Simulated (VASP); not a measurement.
Energy against volume of HgS (zinc blende). All values below come from PBE GGA with D4 dispersion, VASP's PBE PAW potentials (set 64) (plane waves; VASP). Settings: 520 eV cut-off, 11×11×11 Γ-centred mesh, first-order Methfessel-Paxton smearing of 0.10 eV, potentials Hg S.

| V (Å³/atom) | E (eV/atom) |
|---|---|
| 25.232 | -2.58601 |
| 26.013 | -2.59045 |
| 26.793 | -2.58661 |
| 27.573 | -2.57585 |

### Question
Fit these four points and predict the energy of the run at 24.452 Å³/atom.

### Answer
A cubic in V^(−2/3), the third-order Birch-Murnaghan form, passes through the four points with V0 = 26.02 Å³/atom and B0 = 56 GPa, and gives -2.5717 eV/atom there. The run gave -2.5717 eV/atom, +0.0 meV/atom from the fit; all five points give B0 = 56 GPa.

The compound is HgS in the zinc blende structure, metacinnabar; cinnabar is the stable form. It was relaxed first.
